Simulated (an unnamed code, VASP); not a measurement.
**One calculation of TePtS, two programs**

The input INCAR:

```
SYSTEM = TePtS
PREC = Accurate ; ENCUT = 520
EDIFF = 1E-6 ; ISMEAR = 0
SIGMA = 0.01 ; LREAL = .FALSE.
LASPH = .TRUE. ; NELM = 100
ALGO = Normal ; ISIF = 2
LWAVE = .FALSE. ; LCHARG = .FALSE.
LDIPOL = .TRUE. ; IDIPOL = 3
DIPOL = 0.5 0.5 0.294 ; GGA = PE
NBANDS = 18
```

File KPOINTS:

```
regular mesh
0
G
  6 6 1
  0 0 0
```

File POSCAR:

```
TePtS
1.0
    3.8619408719      0.0000000000      0.0000000000
   -1.9309704359      3.3445389030      0.0000000000
    0.0000000000      0.0000000000     30.5757022432
Pt S Te
1 1 1
Direct
    0.3333333333      0.6666666667      0.2940919642
    0.6666666667      0.3333333333      0.3376786564
    0.6666666667      0.3333333333      0.2512835047
```

Input for the unnamed code:

```yaml
crystal:
  lattice:
    - [3.8619408719, 0.0, 0.0]
    - [-1.9309704359, 3.344538903, 0.0]
    - [0.0, 0.0, 30.5757022432]
  atoms:
    - { symbol: Pt, position: [0.3333333333, 0.6666666667, 0.2940919642] }
    - { symbol: S, position: [0.6666666667, 0.3333333333, 0.3376786564] }
    - { symbol: Te, position: [0.6666666667, 0.3333333333, 0.2512835047] }
  periodic: [true, true, false]
kpoints:
  mp_grid: { grid: [6, 6, 1] }
hamiltonian:
  xc: pbe
scf:
  occupations: { method: fixed }
output:
  optics:
    e_range: [0, 12]
    de: 0.05
    sigma: 0.1
    bands: { spectra_wanted_up_to: 12 }
  write_density: true
  write_potential: true
  elf: true
  volumetric_format: npy
```

Alike in both runs: task single point; functional PBE; k mesh 6 × 6 × 1; no spin polarisation.

|  | VASP | unnamed code |
| --- | --- | --- |
| version | VASP 6.6.1 | unnamed code |
| potentials or method | VASP PAW PBE potentials, release 64 (Pt, S, Te) | plane waves, PAW |
| plane-wave cutoff (eV) | 520 | 420 |
| occupations | gaussian, width 0.01 eV | fixed |
| valence electrons in the cell | 22 | 40 |

```csv
,VASP,unnamed code,unnamed code less VASP
gap on the k mesh at the Fermi level (eV),0.28,0.27,-0.005
```

The two sets of potentials don't hold the same shells in valence. The unnamed code warned: «xc_potential_rough_in_thin_density».

Caveats: spin-orbit coupling is left out, which moves the levels of the heavy elements.

Run times:

- unnamed code: 35 s of wall time on 2 threads of an AMD EPYC 7R13 (Zen 3), started by `dft run input.yaml --threads 2 --pin off --max-ram 20275MiB --backend cpu --events-out ev --progress --plain --runs-dir out`.

Each run was timed once on a shared host, so it is rough. A time includes anything else that the run computed. The unnamed code was a development build.
